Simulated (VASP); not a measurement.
These are LDA (Ceperley-Alder, Perdew-Zunger), VASP's LDA PAW potentials (set 64) (plane waves; VASP 6.6.1) values and carry that method's errors. For the first row: Run with 400 eV cut-off, 18×18×18 Γ-centred mesh, tetrahedra with Blöchl corrections, potentials Fe Si.

```tsv
system	energy (eV/atom)
Fe₂Si (space group I4/mmm)	-8.5828
Fe (bcc)	-9.2253
Si (diamond)	-5.9588
```

The references are the elements' solids at the same level; no temperature or zero-point terms are added. The run has a spin-polarised start.

### Question
What is the formation energy per atom of Fe2Si?

### Answer
The references average (2×(-9.2253) + 1×(-5.9588))/3 = -8.1365 eV, so the formation energy is -8.5828 − (-8.1365) = -0.446 eV/atom.
